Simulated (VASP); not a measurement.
Calculation: PBEsol GGA, VASP's PBE PAW potentials (set 64) (plane waves; VASP).

A VASP calculation is set up with these files.

File KPOINTS:
```
Automatic
0
gamma
 8 8 5
```

**POSCAR**
```
SnS2
1
    1.8432329468    -3.1925733931     0.0000000000
    1.8432329468     3.1925733931     0.0000000000
    0.0000000000     0.0000000000     6.1071485079
Sn S
1 2
Direct
  0.0000000000   0.0000000000   0.0000000000
  0.3333330000   0.6666670000   0.2436858670
  0.6666670000   0.3333330000   0.7563141330
```

**INCAR**
```
# general
SYSTEM   =  SnS2
PREC     =  Accurate
ENCUT    =  520   # plane-wave cut-off (eV)
LREAL    =  F   # projection in real space or not
LASPH    =  T

# electronic loop
EDIFF    =  1E-7   # SCF stop (eV)
NELM     =  100   # most electronic steps
ALGO     =  Normal
LMAXMIX  =  4

# smearing
ISMEAR   =  0   # Gaussian
SIGMA    =  0.05   # width (eV)

# functional
GGA      =  PS

# ions
IBRION   =  2   # conjugate gradients
NSW      =  30   # most ionic steps
ISIF     =  4   # ions and shape, fixed volume
EDIFFG   =  -0.01   # ionic stop

# output
LWAVE    =  F
LCHARG   =  F
```

POTCAR, in this order: Sn_d S (PBE.64 set). Program: vasp_std.

The run wrote:

### OSZICAR
```
       N       E                     dE             d eps       ncg     rms          rms(c)
DAV:   1     0.201541537506E+03    0.20154E+03   -0.12828E+04  1368   0.181E+03
DAV:   2     0.740293203703E+01   -0.19414E+03   -0.19087E+03  1522   0.399E+02
DAV:   3    -0.139294265269E+02   -0.21332E+02   -0.20872E+02  1708   0.124E+02
DAV:   4    -0.146917019297E+02   -0.76228E+00   -0.76122E+00  1728   0.241E+01
DAV:   5    -0.147098891835E+02   -0.18187E-01   -0.18185E-01  2087   0.382E+00    0.808E+00
DAV:   6    -0.142908296574E+02    0.41906E+00   -0.10086E+00  2051   0.121E+01    0.567E+00
DAV:   7    -0.142601854976E+02    0.30644E-01   -0.24781E-01  1826   0.381E+00    0.156E+00
DAV:   8    -0.142576230522E+02    0.25624E-02   -0.24491E-02  1805   0.164E+00    0.579E-01
DAV:   9    -0.142576314344E+02   -0.83822E-05   -0.19135E-03  1778   0.368E-01    0.126E-01
DAV:  10    -0.142576330061E+02   -0.15717E-05   -0.24993E-04  1945   0.114E-01    0.685E-02
DAV:  11    -0.142576585464E+02   -0.25540E-04   -0.47502E-05  1664   0.444E-02    0.160E-02
DAV:  12    -0.142576590602E+02   -0.51383E-06   -0.22098E-06  1954   0.120E-02    0.125E-02
DAV:  13    -0.142576602837E+02   -0.12235E-05   -0.22894E-06  1615   0.102E-02    0.250E-03
DAV:  14    -0.142576602864E+02   -0.27239E-08   -0.10149E-07  1546   0.215E-03
   1 F= -.14257660E+02 E0= -.14257660E+02  d E =-.142577E+02
       N       E                     dE             d eps       ncg     rms          rms(c)
DAV:   1    -0.142620094729E+02   -0.43492E-02   -0.42605E-01  1360   0.325E+00    0.311E-01
DAV:   2    -0.142637250981E+02   -0.17156E-02   -0.22251E-02  1716   0.113E+00    0.997E-02
DAV:   3    -0.142635755913E+02    0.14951E-03   -0.45450E-04  1758   0.197E-01    0.679E-02
DAV:   4    -0.142635271274E+02    0.48464E-04   -0.23702E-04  1740   0.135E-01    0.251E-02
DAV:   5    -0.142635272465E+02   -0.11910E-06   -0.37343E-05  1736   0.527E-02    0.164E-02
DAV:   6    -0.142635273506E+02   -0.10407E-06   -0.25724E-06  1990   0.176E-02    0.879E-03
DAV:   7    -0.142635272395E+02    0.11105E-06   -0.91318E-07  1646   0.939E-03    0.420E-03
DAV:   8    -0.142635272642E+02   -0.24645E-07   -0.17207E-07  1223   0.325E-03
   2 F= -.14263527E+02 E0= -.14263527E+02  d E =-.586698E-02
       N       E                     dE             d eps       ncg     rms          rms(c)
DAV:   1    -0.142645147395E+02   -0.98750E-03   -0.52688E-01  1360   0.361E+00    0.349E-01
DAV:   2    -0.142666459450E+02   -0.21312E-02   -0.27619E-02  1689   0.126E+00    0.111E-01
DAV:   3    -0.142664612748E+02    0.18467E-03   -0.57274E-04  1806   0.223E-01    0.758E-02
DAV:   4    -0.142663993452E+02    0.61930E-04   -0.30558E-04  1719   0.154E-01    0.281E-02
DAV:   5    -0.142664000356E+02   -0.69041E-06   -0.51217E-05  1646   0.599E-02    0.190E-02
DAV:   6    -0.142664000413E+02   -0.56671E-08   -0.34377E-06  1994   0.211E-02    0.101E-02
DAV:   7    -0.142663999305E+02    0.11082E-06   -0.11191E-06  1692   0.105E-02    0.488E-03
DAV:   8    -0.142663999591E+02   -0.28632E-07   -0.21126E-07  1364   0.355E-03
   3 F= -.14266400E+02 E0= -.14266400E+02  d E =-.873967E-02
       N       E                     dE             d eps       ncg     rms          rms(c)
DAV:   1    -0.142663993551E+02    0.57536E-06   -0.34964E-02  1360   0.931E-01    0.840E-02
DAV:   2    -0.142665420974E+02   -0.14274E-03   -0.18375E-03  1700   0.329E-01    0.290E-02
DAV:   3    -0.142665297805E+02    0.12317E-04   -0.38525E-05  1755   0.583E-02    0.205E-02
DAV:   4    -0.142665259189E+02    0.38616E-05   -0.20403E-05  1706   0.394E-02    0.799E-03
DAV:   5    -0.142665260004E+02   -0.81492E-07   -0.33639E-06  1703   0.156E-02    0.512E-03
DAV:   6    -0.142665260454E+02   -0.45049E-07   -0.19506E-07  1458   0.533E-03
   4 F= -.14266526E+02 E0= -.14266526E+02  d E =-.886576E-02
       N       E                     dE             d eps       ncg     rms          rms(c)
DAV:   1    -0.142808026471E+02   -0.14277E-01   -0.63460E-01  1364   0.563E+00    0.727E-01
DAV:   2    -0.142734313180E+02    0.73713E-02   -0.42761E-02  1619   0.220E+00    0.363E-01
DAV:   3    -0.142700307538E+02    0.34006E-02   -0.61183E-03  1711   0.780E-01    0.200E-01
DAV:   4    -0.142694123819E+02    0.61837E-03   -0.13686E-03  1805   0.453E-01    0.534E-02
DAV:   5    -0.142693914842E+02    0.20898E-04   -0.25989E-04  2088   0.158E-01    0.242E-02
DAV:   6    -0.142693942498E+02   -0.27656E-05   -0.35922E-05  1718   0.592E-02    0.875E-03
DAV:   7    -0.142693950411E+02   -0.79124E-06   -0.35002E-06  1527   0.205E-02    0.468E-03
DAV:   8    -0.142693951861E+02   -0.14506E-06   -0.28008E-07  1644   0.709E-03    0.265E-03
DAV:   9    -0.142693952779E+02   -0.91739E-07   -0.27520E-07  1192   0.390E-03
   5 F= -.14269395E+02 E0= -.14269395E+02  d E =-.286923E-02
       N       E                     dE             d eps       ncg     rms          rms(c)
DAV:   1    -0.142804389004E+02   -0.11044E-01   -0.56230E-01  1365   0.530E+00    0.683E-01
DAV:   2    -0.142738417690E+02    0.65971E-02   -0.38080E-02  1627   0.210E+00    0.342E-01
DAV:   3    -0.142708259810E+02    0.30158E-02   -0.54493E-03  1732   0.740E-01    0.188E-01
DAV:   4    -0.142702765972E+02    0.54938E-03   -0.12198E-03  1820   0.425E-01    0.504E-02
DAV:   5    -0.142702577052E+02    0.18892E-04   -0.23093E-04  2096   0.148E-01    0.228E-02
DAV:   6    -0.142702604059E+02   -0.27007E-05   -0.32099E-05  1719   0.560E-02    0.819E-03
DAV:   7    -0.142702611324E+02   -0.72652E-06   -0.31767E-06  1530   0.195E-02    0.438E-03
DAV:   8    -0.142702612665E+02   -0.13413E-06   -0.25016E-07  1616   0.679E-03    0.247E-03
DAV:   9    -0.142702613552E+02   -0.88682E-07   -0.26241E-07  1203   0.385E-03
   6 F= -.14270261E+02 E0= -.14270261E+02  d E =-.373531E-02
```

**OUTCAR**
```
------------------------ aborting loop because EDIFF is reached ----------------------------------------
  FORCE on cell =-STRESS in cart. coord.  units (eV):
  Direction    XX          YY          ZZ          XY          YZ          ZX
  --------------------------------------------------------------------------------------
  Total       -0.1006130     -0.1006130     -0.0970715      0.0000000     -0.0000000      0.0000000
  in kB       -2.2427197     -2.2427200     -2.1637781      0.0000000     -0.0000000      0.0000000
  external PRESSURE =      -2.2164059 kB  Pullay stress =       0.0000000 kB
  volume of cell :       71.88
      direct lattice vectors                 reciprocal lattice vectors
     1.826363068 -3.163353860 -0.000000000     0.273768129 -0.158060091 -0.000000000
     1.826363068  3.163353860  0.000000000     0.273768129  0.158060091  0.000000000
     0.000000000 -0.000000000  6.220491532     0.000000000 -0.000000000  0.160759000
  FREE ENERGIE OF THE ION-ELECTRON SYSTEM (eV)
  ---------------------------------------------------
  free  energy   TOTEN  =       -14.2702613552 eV

  energy  without entropy=      -14.2702613552  energy(sigma->0) =      -14.27026136

 reached required accuracy - stopping structural energy minimisation
```
(Selected blocks of OUTCAR.)

CONTCAR:
```
SnS2
   1.00000000000000
     1.8263630675835569   -3.1633538604144866   -0.0000000000000000
     1.8263630675835569    3.1633538604144866    0.0000000000000000
     0.0000000000000000   -0.0000000000000000    6.2204915317423382
  Sn              S
     1     2
Direct
     0.0000000000000000    0.0000000000000000    0.0000000000000000
     0.3333330000000032    0.6666669999999968    0.2368472107559099
     0.6666669999999968    0.3333330000000032    0.7631527892440971
```

### OUTCAR
```
 val. band max:        3.8666944360   @ k =   0.1250  -0.0000   0.2000

 cond. band min:       5.3247548917   @ k =   0.5000  -0.0000   0.4000


 Fermi energy:         4.0874292699

 k-point     1 :       0.0000    0.0000    0.0000
  band No.  band energies     occupation
      1     -16.8504      2.00000
      2     -16.8504      2.00000
      3     -16.8073      2.00000
      4     -16.7793      2.00000
      5     -16.7793      2.00000
      6      -9.7472      2.00000
      7      -7.7919      2.00000
      8      -1.5014      2.00000
      9       3.3520      2.00000
     10       3.3520      2.00000
     11       3.6906      2.00000
     12       3.6906      2.00000
     13       3.7023      2.00000
     14       5.8792      0.00000
     15       7.5477      0.00000
     16       9.3043      0.00000
     17       9.3043      0.00000

 k-point     2 :       0.1250   -0.0000    0.0000
  band No.  band energies     occupation
      1     -16.8603      2.00000
      2     -16.8413      2.00000
      3     -16.8002      2.00000
      4     -16.7854      2.00000
      5     -16.7785      2.00000
      6      -9.5719      2.00000
      7      -7.6677      2.00000
      8      -1.4839      2.00000
      9       2.1075      2.00000
     10       2.8650      2.00000
     11       3.0276      2.00000
     12       3.7140      2.00000
     13       3.8448      2.00000
     14       6.6284      0.00000
     15       8.2350      0.00000
     16       9.0829      0.00000
     17       9.6431      0.00000

 k-point     3 :       0.2500   -0.0000    0.0000
  band No.  band energies     occupation
      1     -16.8880      2.00000
      2     -16.8246      2.00000
      3     -16.8022      2.00000
      4     -16.7771      2.00000
      5     -16.7710      2.00000
      6      -9.0679      2.00000
      7      -7.3684      2.00000
      8      -1.6908      2.00000
      9       0.6013      2.00000
     10       1.8773      2.00000
     11       2.1808      2.00000
...
```

Without a dispersion term in the relaxation, distances and binding between the weakly bound layers, chains or molecules are unreliable, and so is what depends on them. Unless said otherwise, spin-orbit coupling is left out, though it shifts the bands of the heavy elements here.

The compound is SnS2 in the 1T layered structure. This cell is one point of a volume scan, at 1.03 of the reference volume. Symmetry was kept, so distortions that lower it aren't found.
